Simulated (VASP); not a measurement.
# BiPd3 (Pm-3m) in VASP: single point with r2SCAN

Aim: the single point of BiPd3 with r2SCAN.

Everything below comes from runs of VASP 6.6.1. Logs are shortened: lines on timing, memory, paths and dates and some standing lists are left out, and cuts for length are marked.

**1. The cell of the first run**

It takes space group Pm-3m (No. 221, cubic). Conventional cell: a = 3.979 Å, b = 3.979 Å, c = 3.979 Å, α = 90.00°, β = 90.00°, γ = 90.00°. Bi (site symmetry m-3m) has 12 Pd at 2.81 Å within 3.7 Å. Within 3.7 Å of Pd (site symmetry 4/mmm) lie 4 Bi at 2.81 Å and 8 Pd at 2.81 Å.

**2. Single point, r2SCAN**

POSCAR reads:

```
BiPd3
1.0
    3.9790940000      0.0000000000      0.0000000000
    0.0000000000      3.9790940000      0.0000000000
    0.0000000000      0.0000000000      3.9790940000
Bi Pd
1 3
Direct
    0.0000000000      0.0000000000      0.0000000000
    0.0000000000      0.5000000000      0.5000000000
    0.5000000000      0.0000000000      0.5000000000
    0.5000000000      0.5000000000      0.0000000000
```

INCAR.step1 reads:

```
  PREC = Accurate
  ENCUT = 550
  ISMEAR = 0
  SIGMA = 0.0591
  LREAL = F
  LASPH = T
  NELM = 120
  NBANDS = 30
  GGA = PE
  ALGO = Normal
  EDIFF = 1E-5
  LWAVE = T
  LCHARG = F
  GGA_COMPAT = F
```

INCAR.step2 reads:

```
  PREC = Accurate
  ENCUT = 550
  EDIFF = 1E-6
  ISMEAR = 0
  SIGMA = 0.0591
  LREAL = F
  LASPH = T
  NELM = 120
  ALGO = Normal
  ISIF = 2
  LWAVE = F
  LCHARG = F
  METAGGA = R2SCAN
  LMIXTAU = T
  NBANDS = 30
  ISTART = 1
  GGA_COMPAT = F
```

KPOINTS reads:

```
Automatic mesh
0
Gamma
  9 9 9
```

Potentials or basis: VASP PAW PBE potentials, release 64 (Bi_d, Pd).

On the command line:

```bash
> cat potpaw_PBE.64/Bi_d/POTCAR potpaw_PBE.64/Pd/POTCAR > POTCAR
> cp INCAR.step1 INCAR
> mpirun -np 1 vasp_std > vasp.out
> cp INCAR.step2 INCAR
> mpirun -np 1 vasp_std > vasp.out
```

OUTCAR:

```text
PREC = Accurate
   ENCUT = 550
   EDIFF = 1E-6
   ISMEAR = 0
   LREAL = F
   LASPH = T
   NELM = 120
   ISIF = 2
   METAGGA = R2SCAN
   ISTART = 1

 ion  position               nearest neighbor table
   1  0.000  0.000  0.000-   2 2.81   3 2.81   4 2.81   2 2.81   3 2.81   2 2.81   4 2.81   2 2.81
                             3 2.81   4 2.81   3 2.81   4 2.81
   2  0.000  0.500  0.500-   1 2.81   3 2.81   4 2.81   1 2.81   4 2.81   1 2.81   3 2.81   1 2.81
                             3 2.81   4 2.81   4 2.81   3 2.81
   3  0.500  0.000  0.500-   1 2.81   2 2.81   4 2.81   1 2.81   4 2.81   2 2.81   4 2.81   4 2.81
                             1 2.81   2 2.81   1 2.81   2 2.81
   4  0.500  0.500  0.000-   1 2.81   2 2.81   3 2.81   2 2.81   3 2.81   1 2.81   3 2.81   3 2.81
                             1 2.81   2 2.81   2 2.81   1 2.81

  LATTYP: Found a simple cubic cell.
 ALAT       =     3.9790940000

  Lattice vectors:

 A1 = (   3.9790940000,   0.0000000000,   0.0000000000)
 A2 = (   0.0000000000,   3.9790940000,   0.0000000000)
 A3 = (   0.0000000000,   0.0000000000,   3.9790940000)

Analysis of symmetry for initial positions (statically):
=====================================================================
 Subroutine PRICEL returns:
 Original cell was already a primitive cell.

 Routine SETGRP: Setting up the symmetry group for a
 simple cubic supercell.

 Subroutine GETGRP returns: Found 48 space group operations
 (whereof 48 operations were pure point group operations)
 out of a pool of 48 trial point group operations.

The static configuration has the point symmetry O_h .

Analysis of symmetry for dynamics (positions and initial velocities):
=====================================================================
 Subroutine PRICEL returns:
 Original cell was already a primitive cell.

 Routine SETGRP: Setting up the symmetry group for a
 simple cubic supercell.

 Subroutine GETGRP returns: Found 48 space group operations
 (whereof 48 operations were pure point group operations)
 out of a pool of 48 trial point group operations.

The dynamic configuration has the point symmetry O_h .

 Subroutine INISYM returns: Found 48 space group operations
 (whereof 48 operations are pure point group operations),
 and found     1 'primitive' translations

----------------------------------------------------------------------------------------

                                     Primitive cell

  volume of cell :      63.0017

  direct lattice vectors                    reciprocal lattice vectors
     3.979094000  0.000000000  0.000000000     0.251313490  0.000000000  0.000000000
     0.000000000  3.979094000  0.000000000     0.000000000  0.251313490  0.000000000
     0.000000000  0.000000000  3.979094000     0.000000000  0.000000000  0.251313490

  length of vectors
     3.979094000  3.979094000  3.979094000     0.251313490  0.251313490  0.251313490

  position of ions in fractional coordinates (direct lattice)
     0.000000000  0.000000000  0.000000000
     0.000000000  0.500000000  0.500000000
     0.500000000  0.000000000  0.500000000
     0.500000000  0.500000000  0.000000000

  ion indices of the primitive-cell ions
   primitive index   ion index
                 1           1
                 2           2
                 3           3
                 4           4

----------------------------------------------------------------------------------------

 KPOINTS: Automatic mesh

Automatic generation of k-mesh.
 Grid dimensions read from file:
 generate k-points for:    9    9    9

 Generating k-lattice:

  Cartesian coordinates                     Fractional coordinates (reciprocal lattice)
     0.027923721  0.000000000  0.000000000     0.111111111  0.000000000  0.000000000
     0.000000000  0.027923721  0.000000000     0.000000000  0.111111111  0.000000000
     0.000000000  0.000000000  0.027923721     0.000000000  0.000000000  0.111111111

  Length of vectors
     0.027923721  0.027923721  0.027923721

  Shift w.r.t. Gamma in fractional coordinates (k-lattice)
     0.000000000  0.000000000  0.000000000

 Subroutine IBZKPT returns following result:
 ===========================================

 Found     35 irreducible k-points:

 Following reciprocal coordinates:
            Coordinates               Weight
  0.000000  0.000000  0.000000      1.000000
  0.111111  0.000000  0.000000      6.000000
  0.222222  0.000000  0.000000      6.000000
  0.333333  0.000000  0.000000      6.000000
  0.444444  0.000000  0.000000      6.000000
  0.111111  0.111111  0.000000     12.000000
[... 16 lines left out ...]
  0.333333  0.333333  0.111111     24.000000
  0.444444  0.333333  0.111111     48.000000
 [... further k-points ...]
   k-points           NKPTS =     35   k-points in BZ     NKDIM =     35   number of bands    NBANDS=     30
   number of dos      NEDOS =    301   number of ions     NIONS =      4
   total plane-waves  NPLWV =  27000
   dimension x,y,z NGX =    30 NGY =   30 NGZ =   30
   dimension x,y,z NGXF=    60 NGYF=   60 NGZF=   60
   ions per type =               1   3
   NGX,Y,Z   is equivalent  to a cutoff of  12.53, 12.53, 12.53 a.u.
   NGXF,Y,Z  is equivalent  to a cutoff of  25.07, 25.07, 25.07 a.u.
 SYSTEM =  unknown system
   PREC   = accura    normal or accurate (medium, high low for compatibility)
   ISTART =      1    job   : 0-new  1-cont  2-samecut
   ICHARG =      0    charge: 1-file 2-atom 10-const
   ISPIN  =      1    spin polarized calculation?
   LNONCOLLINEAR =      F non collinear calculations
   LSORBIT =      F    spin-orbit coupling
   LASPH  =      T    aspherical Exc in radial PAW
   ENCUT  =  550.0 eV  40.42 Ry    6.36 a.u.   7.61  7.61  7.61*2*pi/ulx,y,z
   NELM   =    120;   NELMIN=  2; NELMDL=  0     # of ELM steps
   EDIFF  = 0.1E-05   stopping-criterion for ELM
   LREAL  =      F    real-space projection
   EDIFFG = 0.1E-04   stopping-criterion for IOM
   NSW    =      0    number of steps for IOM
   IBRION =     -1    ionic relax: 0-MD 1-quasi-New 2-CG
   NFREE  =      0    steps in history (QN), initial steepest desc. (CG)
   ISIF   =      2    stress and relaxation
   ISYM   =      2    0-nonsym 1-usesym 2-fastsym
   POTIM  = 0.5000    time-step for ionic-motion
   TEBEG  =    0.0;   TEEND  =   0.0 temperature during run
   PSTRESS=    0.0 pullay stress
   NELECT =      45.0000    total number of electrons
   NUPDOWN=      -1.0000    fix difference up-down
   EMIN   =  10.00;   EMAX   =-10.00  energy-range for DOS
   EFERMI =   0.00;   METHOD = LEGACY
   ISMEAR =     0;   SIGMA  =   0.06  broadening in eV -4-tet -1-fermi 0-gaus
   EFERMI_NEDOS =   21; number of points for ismear=-14 and -15
   IALGO  =     38    algorithm
   IMIX   =      4    mixing-type and parameters
     AMIX     =   0.40;   BMIX     =  1.00
     AMIX_MAG =   1.60;   BMIX_MAG =  1.00
  volume/ion in A,a.u.               =      15.75       106.29
  Fermi-wavevector in a.u.,A,eV,Ry     =   1.463395  2.765415 29.137203  2.141524
  Thomas-Fermi vector in A             =   2.579495
   LORBIT       =      0    0 simple, 1 ext, 2 COOP (PROOUT), +10 PAW based schemes
   METAGGA = R2SCAN    functional components
   LHFCALC =     F    Hartree Fock is set to
   AEXX    =    0.0000 exact exchange contribution
   IVDW    =     0    specifies the selected vdW correction
   LEPSILON=     F    determine dielectric tensor
   LRPA    =     F    only Hartree local field effects (RPA)
 non-spin polarized calculation
 Gauss-broadening in eV      SIGMA  =   0.06
  energy-cutoff  :      550.00
  volume of cell :       63.00
 maximum number of plane-waves:      1865
   NGX = 15   NGY = 15   NGZ = 15

 number of electron      44.9999993 magnetization

 Free energy of the ion-electron system (eV)
  ---------------------------------------------------
  ext. energy  EPLUGINS =         0.00000000
  ---------------------------------------------------
  free energy    TOTEN  =      -127.86690789 eV

  energy without entropy =     -127.86158804  energy(sigma->0) =     -127.86424797

 E-fermi :  12.0163     XC(G=0): -14.1306

 val. band max:       12.0075263145   @ k =   0.2222   0.2222   0.1111
 cond. band min:      12.0166334896   @ k =   0.4444   0.4444   0.2222
 fundamental gap:      0.0091071752
 Fermi energy:        12.0162561809

 k-point     1 :       0.0000    0.0000    0.0000
  band No.  band energies     occupation
      1     -12.3164      2.00000
      2     -12.3164      2.00000
      3     -12.2892      2.00000
      4     -12.2892      2.00000
      5     -12.2892      2.00000
      6      -2.1918      2.00000
[... 22 lines left out ...]
     29      20.4667      0.00000
     30      20.4667      0.00000

 k-point     2 :       0.1111    0.0000    0.0000
  band No.  band energies     occupation
      1     -12.3146      2.00000
      2     -12.3096      2.00000
      3     -12.2888      2.00000
      4     -12.2876      2.00000
      5     -12.2876      2.00000
      6      -2.0901      2.00000
[... 22 lines left out ...]
     29      20.4415      0.00000
     30      20.7927      0.00000

 k-point     3 :       0.2222    0.0000    0.0000
  band No.  band energies     occupation
      1     -12.3100      2.00000
      2     -12.2925      2.00000
      3     -12.2879      2.00000
      4     -12.2835      2.00000
      5     -12.2835      2.00000
      6      -1.8067      2.00000
[... 22 lines left out ...]
     29      19.9585      0.00000
     30      21.3480      0.00000

 k-point     4 :       0.3333    0.0000    0.0000
  band No.  band energies     occupation
      1     -12.3049      2.00000
      2     -12.2869      2.00000
      3     -12.2790      2.00000
      4     -12.2790      2.00000
      5     -12.2729      2.00000
      6      -1.4215      2.00000
[... 22 lines left out ...]
     29      19.3513      0.00000
     30      20.6614      0.00000

 k-point     5 :       0.4444    0.0000    0.0000
  band No.  band energies     occupation
      1     -12.3015      2.00000
      2     -12.2862      2.00000
      3     -12.2760      2.00000
      4     -12.2760      2.00000
      5     -12.2601      2.00000
      6      -1.1136      2.00000
[... 22 lines left out ...]
     29      19.5051      0.00000
     30      20.2873      0.00000
[... 526 lines left out ...]
     29      20.9772      0.00000
     30      21.8521      0.00000

 k-point    22 :       0.4444    0.2222    0.1111
  band No.  band energies     occupation
      1     -12.2890      2.00000
      2     -12.2838      2.00000
      3     -12.2826      2.00000
      4     -12.2790      2.00000
      5     -12.2484      2.00000
      6      -0.8622      2.00000
[... 22 lines left out ...]
     29      21.4066      0.00000
     30      21.8105      0.00000

 k-point    23 :       0.3333    0.3333    0.1111
  band No.  band energies     occupation
      1     -12.2951      2.00000
      2     -12.2817      2.00000
      3     -12.2817      2.00000
      4     -12.2769      2.00000
      5     -12.2472      2.00000
      6      -0.8590      2.00000
[... 22 lines left out ...]
     29      22.2150      0.00000
     30      22.4361      0.00000

 k-point    24 :       0.4444    0.3333    0.1111
  band No.  band energies     occupation
      1     -12.2980      2.00000
      2     -12.2812      2.00000
      3     -12.2795      2.00000
      4     -12.2763      2.00000
      5     -12.2375      2.00000
      6      -0.6884      2.00000
[... 22 lines left out ...]
     29      22.1851      0.00000
     30      22.2481      0.00000

 [... further k-points ...]

------------------------ aborting loop because EDIFF is reached ----------------------------------------

  FORCE on cell =-STRESS in cart. coord.  units (eV):
  Direction    XX          YY          ZZ          XY          YZ          ZX
  --------------------------------------------------------------------------------------
  -------------------------------------------------------------------------------------
  Total        6.8210042      6.8210042      6.8210042     -0.0000000      0.0000000     -0.0000000
  in kB      173.4627803    173.4627803    173.4627803     -0.0000000      0.0000000     -0.0000000
  external PRESSURE =     173.4627803 kB  Pullay stress =       0.0000000 kB

 VOLUME and BASIS-vectors are now :
 -----------------------------------------------------------------------------
  energy-cutoff  :      550.00
  volume of cell :       63.00
      direct lattice vectors                 reciprocal lattice vectors
     3.979094000  0.000000000  0.000000000     0.251313490  0.000000000  0.000000000
     0.000000000  3.979094000  0.000000000     0.000000000  0.251313490  0.000000000
     0.000000000  0.000000000  3.979094000     0.000000000  0.000000000  0.251313490

 POSITION                                       TOTAL-FORCE (eV/Angst)
 -----------------------------------------------------------------------------------
      0.00000      0.00000      0.00000         0.000000      0.000000      0.000000
      0.00000      1.98955      1.98955         0.000000      0.000000      0.000000
      1.98955      0.00000      1.98955         0.000000      0.000000      0.000000
      1.98955      1.98955      0.00000         0.000000      0.000000      0.000000
 -----------------------------------------------------------------------------------
    total drift:                                0.000000      0.000000     -0.000000

  FREE ENERGIE OF THE ION-ELECTRON SYSTEM (eV)
  ---------------------------------------------------
  free  energy   TOTEN  =      -127.8669078942 eV

  energy  without entropy=     -127.8615880415  energy(sigma->0) =     -127.86424797
```

It took 2.9 min on 1 thread of Intel Xeon 8481C, shared host; peak memory 0.21 GiB.

Results:

| Quantity | Value |
| --- | --- |
| Free energy | -127.8669 eV |
| Pressure | 17.3 GPa |
| Band gap on the k mesh | zero (an odd number of electrons rules out a gap without spin polarisation) |

Caveat: the cell stands under pressure; the PAW data sets were made with another functional, which shifts forces and pressure a little; spin-orbit coupling is left out, which moves the levels of the heavy elements.
